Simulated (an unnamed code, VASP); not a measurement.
# Cross-check of Zr2CO2 between VASP and the unnamed code

One calculation is typed for both programs; each brings its own data sets and cutoff. How far apart do they land? The cell is taken from a series of runs on this material, whose earlier steps may have relaxed or scaled it; both programs get it as it stands.

Program: the unnamed code. Level of theory: plane waves, with VASP 6.6.1 beside it; G0W0 gap at PBE. Results are calculated unless marked as measured.

## (1) Set-up

The cell holds 5 atoms: 1 C, 2 Zr and 2 O. Its edges and angles: a = 3.307 Å, b = 3.307 Å, c = 32.500 Å, α = 90.0°, β = 90.0°, γ = 120.0°. Vacuum lies along c.

## (2) the unnamed code: G0W0 gap, PBE

The unnamed code runs on its PAW soft_1 files.

Quasiparticle shifts depend on high empty states and on the cores, so they are the hardest test of two PAW sets.

input.yaml reads:

```yaml
crystal:
  lattice:
    - [3.3074549775, 0.0, 0.0]
    - [-1.6537274887, 2.8643400324, 0.0]
    - [0.0, 0.0, 32.5]
  atoms:
    - { symbol: C, position: [0.0, 0.0, 0.5] }
    - { symbol: Zr, position: [0.3333333333, 0.6666666667, 0.5429937156] }
    - { symbol: Zr, position: [0.6666666667, 0.3333333333, 0.4570062844] }
    - { symbol: O, position: [0.6666666667, 0.3333333333, 0.571238999] }
    - { symbol: O, position: [0.3333333333, 0.6666666667, 0.428761001] }
  periodic: [true, true, false]
kpoints:
  mp_grid: { grid: [6, 6, 1] }
hamiltonian:
  xc: pbe
  pseudopotentials: { kind: paw, paw: { folder: soft_1 } }
scf:
  occupations: { method: fixed }
gw:
  n_empty_bands: 324
  ecut_chi: 60.0
  qp_bands: [v2, c2]
  qp_kpoints: band_edges
  screening: { model: contour_deformation }
```

On the command line:

```sh
$ dft run input.yaml --threads 8 --pin off --max-ram 17510MiB --backend cpu --events-out ev --progress --plain --runs-dir out
```

Numbers of over 12 decimals in the logs are rounded to 6 here.

Log:

```text
Engine: dft, aarch64-unknown-linux-gnu
Pseudopotentials: kind: paw
Pseudopotential: C, paw, valence charge 4, recommended cutoff 420 eV (normal), soft_1/C.paw
Pseudopotential: Zr, paw, valence charge 12, recommended cutoff 420 eV (normal), soft_1/Zr.paw
Pseudopotential: O, paw, valence charge 6, recommended cutoff 420 eV (normal), soft_1/O.paw
Functional definition: PBE
  parameter kappa = 0.804
  parameter beta = 0.066725
  exchange = pbe_x(kappa = kappa, mu = beta*pi^2/3)
  correlation = pbe_c(beta = beta)
Crystal: 5 atoms, lattice volume = 307.894 Å³
Basis set: ecut = 420 eV, 6121 PW (Γ)
Bands: 25, of which v1, the nominal top of the filled ones, is band 20 counted from 1 (19 counted from 0)
Symmetry: 12 space group operations
Space group: P-3m1 (ITA 164), of the structure as read, at distance tolerance 6.8e-5 Å
k-points: 7 of 36
Non-local potential: C, projectors of the file, l = 0: 2, l = 1: 2, l = 2: 1
Non-local potential: Zr, projectors of the file, l = 0: 3, l = 1: 2, l = 2: 2, l = 3: 1
Non-local potential: O, projectors of the file, l = 0: 2, l = 1: 2, l = 2: 1
PAW form: soft (Blöchl's): semilocal exchange-correlation on the pseudo side does not see the compensation charge
PAW one-centre angular grid: C, 110 points (default); XC on 64 Gauss nodes
PAW one-centre angular grid: Zr, 590 points (default); XC on 64 Gauss nodes
PAW one-centre angular grid: O, 110 points (default); XC on 64 Gauss nodes
Initial density: superposition of atomic densities (neutral atoms: chi_scale 0, normalization atom)
Initial wavefunctions: pseudopotential atomic-orbital guess
Functional: x = pbe(κ = 0.804, μ = 0.219515), c = pbe(β = 0.066725)
SCF iter   1: F=—  HF=-9766.286717 eV  |F-HF|=—  |Δ(HF+E_count)|=         —  Δρ=7.96e-2  dr2=2.53e1  ethr=3.10e-3  ⟨swp⟩=7.3  Hψ=1070  notcnv=0  defer=19
preconditioner: auto → Resta (q_TF=auto, 1.942 Å⁻¹)  ε∞=1.5  [insulator: Δε(μ)=3.112 eV  Ē_g=17.364 eV  n_scr=20 (ndim 8)  ℏωp=12.7 eV  f_vac=0.744  ε∞_Penn≈1.5  vacuum switching on, ρ_ref=2.2e-2 e/Å³]
SCF iter   2: F=—  HF=-9761.484213 eV  |F-HF|=—  |Δ(HF+E_count)|=    4.80e0  Δρ=5.65e-2  dr2=8.33e0  ethr=3.10e-3  ⟨swp⟩=5.3  Hψ=621  notcnv=0  defer=17
SCF iter   3: F=—  HF=-9759.759643 eV  |F-HF|=—  |Δ(HF+E_count)|=    1.72e0  Δρ=1.25e-2  dr2=4.74e-1  ethr=3.10e-3  ⟨swp⟩=4.1  Hψ=524  notcnv=0  defer=18
SCF iter   4: F=—  HF=-9759.760020 eV  |F-HF|=—  |Δ(HF+E_count)|=   3.77e-4  Δρ=1.05e-2  dr2=4.43e-1  ethr=1.18e-3  ⟨swp⟩=2.9  Hψ=318  notcnv=0  defer=20
SCF iter   5: F=—  HF=-9759.696426 eV  |F-HF|=—  |Δ(HF+E_count)|=   6.36e-2  Δρ=2.26e-3  dr2=1.70e-2  ethr=1.11e-3  ⟨swp⟩=3.0  Hψ=322  notcnv=0  defer=19
SCF iter   6: F=—  HF=-9759.694083 eV  |F-HF|=—  |Δ(HF+E_count)|=   2.34e-3  Δρ=6.27e-4  dr2=8.59e-4  ethr=4.24e-5  ⟨swp⟩=3.4  Hψ=381  notcnv=0  defer=20
SCF iter   7: F=—  HF=-9759.694489 eV  |F-HF|=—  |Δ(HF+E_count)|=   4.06e-4  Δρ=3.56e-4  dr2=3.49e-4  ethr=2.15e-6  ⟨swp⟩=3.6  Hψ=386  notcnv=0  defer=20
SCF iter   8: F=—  HF=-9759.694417 eV  |F-HF|=—  |Δ(HF+E_count)|=   7.19e-5  Δρ=1.40e-4  dr2=4.76e-5  ethr=8.74e-7  ⟨swp⟩=2.9  Hψ=302  notcnv=0  defer=20
SCF iter   9: F=—  HF=-9759.694408 eV  |F-HF|=—  |Δ(HF+E_count)|=   8.69e-6  Δρ=3.47e-5  dr2=3.14e-6  ethr=1.19e-7  ⟨swp⟩=3.3  Hψ=371  notcnv=0  defer=20
SCF iter  10: F=-9759.694408 eV  HF=-9759.694408 eV  |F-HF|=2.46e-8  |Δ(HF+E_count)|=   6.27e-7  Δρ=3.42e-6  dr2=3.32e-8  ethr=2.50e-10  ⟨swp⟩=16.9  Hψ=1308  notcnv=0
SCF 1 converged in 10 iterations: F = -9759.694408 eV  dr2 = 3.32e-8
  greatest PAW one-centre occupation: 0.997 electrons in one spin orbital (limit 2), on the Zr atom at site 2 (counted from 0), in its partial waves of l = 0
NSCF: frozen V_eff on 7 k-points
G₀W₀ screening: q 1/7
[... further progress lines ...]
SCF converged after 10 iterations
Free energy (F): -9759.694408 eV
Harris-Foulkes:  -9759.694408 eV  (|F-HF|=2.46e-8)
Internal energy: -9759.694408 eV  (E = F + TS)
E sigma→0 (E₀):  -9759.694408 eV
Fermi energy:    -5.315496 eV
--- Per-component energies (eV) ---
  E_band       = -882.674327
  E_kinetic    = 1055.708424
  E_local      = -95582.491963  (includes V_loc(G=0)·N_el)
  E_nonlocal   = 272.439910
  E_hartree    = 47130.930013
  E_xc         = -502.264855
  E_vxc        = -609.637852  (∫ρ·V_xc dr)
  E_paw        = -6351.164904  (= ΣΔE_a)
  E_vpaw       = -280.562903  (= ΣTr[D̂ρ^β])
  E_aug_tail   = 0.001501  (compensation charges beyond the density's cutoff)
  E_ewald      = 44217.147468
  E_smearing   = -0.000000  (= −TS)
  E_closure    = 0.000000  (closes the sum)
  Σ components = -9759.694408   (vs F -9759.694408, Δ=0.00e0)
--- Band table (eV; the first three rows and the last of 7) ---
  k-point 0: bands = [... 16 lower, -9.4605, -6.4945, -5.3155, -5.3155, -3.4909, -3.4909, -3.0566, -2.0851, ... 1 higher]
  k-point 1: bands = [... 16 lower, -9.1278, -6.8391, -6.2105, -6.0054, -3.7985, -2.6416, -2.5298, -1.8074, ... 1 higher]
  k-point 2: bands = [... 16 lower, -9.0696, -7.7819, -6.6399, -6.4092, -4.1826, -2.0519, -1.8252, -1.3412, ... 1 higher]
  k-point 6: bands = [... 16 lower, -8.9674, -7.5813, -7.5476, -7.5476, -3.1958, -2.2865, -2.2865, -1.4733, ... 1 higher]
--- G₀W₀: contour deformation, 7 samples at zero and on the imaginary axis and 2 off it, 36 q-points, 324 empty bands' worth ---
  eigenvalues of the whole cell's RPA ε∞ on this k-mesh (on a slab, of 1 + 4πα/V) = 1.1672, 3.7643, 3.7643; static W/v taken at q = 0 is 0.471598
  gw.qp_kpoints: band_edges: 5 of 7 stored k-points solved, in 1 pass; an edge of the gap read off the rows below is read off those points alone
    valence top: of the k-points left out ik 4 came nearest to being solved in a further pass, in band 20 (counted from 1, as in the quasiparticle table): it holds the edge there only if its correction is more favourable than any solved in that band by at least 1.116 eV; those differ by 0.192 eV
    conduction bottom: of the k-points left out ik 4 came nearest to being solved in a further pass, in band 21 (counted from 1, as in the quasiparticle table): it holds the edge there only if its correction is more favourable than any solved in that band by at least 0.686 eV; those differ by 0.169 eV
    ik  band        ε_KS         Σx   Σc(E_QP)       V_xc       Z   E_QP_lin       E_QP  E_QP is
     0    19     -5.3155   -18.6401     1.8840   -16.8066  0.7254    -5.2650    -5.2649  root
     0    20     -5.3155   -18.6401     1.8840   -16.8066  0.7254    -5.2650    -5.2649  root
     0    21     -3.4909   -11.0161    -4.7181   -16.6737  0.7350    -2.5088    -2.5514  root
     0    22     -3.4909   -11.0161    -4.7181   -16.6737  0.7350    -2.5088    -2.5514  root
     1    19     -6.2105   -19.9731     2.8074   -17.0616  0.7157    -6.3149    -6.3146  root
     1    20     -6.0054   -17.8148     1.6593   -16.1535  0.7230    -6.0074    -6.0074  root
     1    21     -3.7985   -11.2104    -4.2358   -16.3171  0.7361    -2.8945    -2.9277  root
     1    22     -2.6416   -11.4798    -4.8938   -17.3509  0.7190    -1.6135    -1.6645  root
     2    19     -6.6399   -19.4379     2.6628   -16.6657  0.7129    -6.7497    -6.7493  root
     2    20     -6.4092   -18.1160     1.9997   -16.0573  0.7181    -6.4684    -6.4682  root
     2    21     -4.1826   -12.1270    -3.6056   -16.5652  0.7350    -3.3212    -3.3500  root
     2    22     -2.0519   -10.8725    -5.2470   -17.0948  0.7105    -1.0258    -1.0765  root
     3    19     -6.6472   -19.7839     2.8309   -16.8307  0.7118    -6.7699    -6.7694  root
     3    20     -6.3414   -18.7042     2.2327   -16.4015  0.7177    -6.4116    -6.4115  root
     3    21     -4.3542   -12.4083    -3.3984   -16.6187  0.7351    -3.5159    -3.5422  root
     3    22     -2.1615   -10.9112    -5.2502   -17.1350  0.7112    -1.1336    -1.1880  root
     6    19     -7.5476   -20.6377     3.3006   -17.1957  0.6939    -7.6898    -7.6890  root
     6    20     -7.5476   -20.6377     3.3006   -17.1957  0.6939    -7.6898    -7.6890  root
     6    21     -3.1958   -11.3588    -4.7296   -17.0692  0.7286    -2.1660    -2.2149  root
     6    22     -2.2865   -10.3155    -5.2391   -16.4950  0.7183    -1.2977    -1.3461  root
```

It took 49 s on 8 threads of Arm Neoverse V1, shared host; peak memory 2.9 GiB.

(Continued in part 2 of 2.)

[Lines on the potential files, build, host, timing and source positions are cut from VASP's logs without a mark.]

[Logs are printed without paths, hosts, clocks, repeated set-up lines and the standing remarks that a program may print on its own settings, such as how far it seeks lower states.]

[Hosts, paths, dates, database ids (printed as entryN), source tags and the programs' standing remarks are cut or masked in the printed files.]
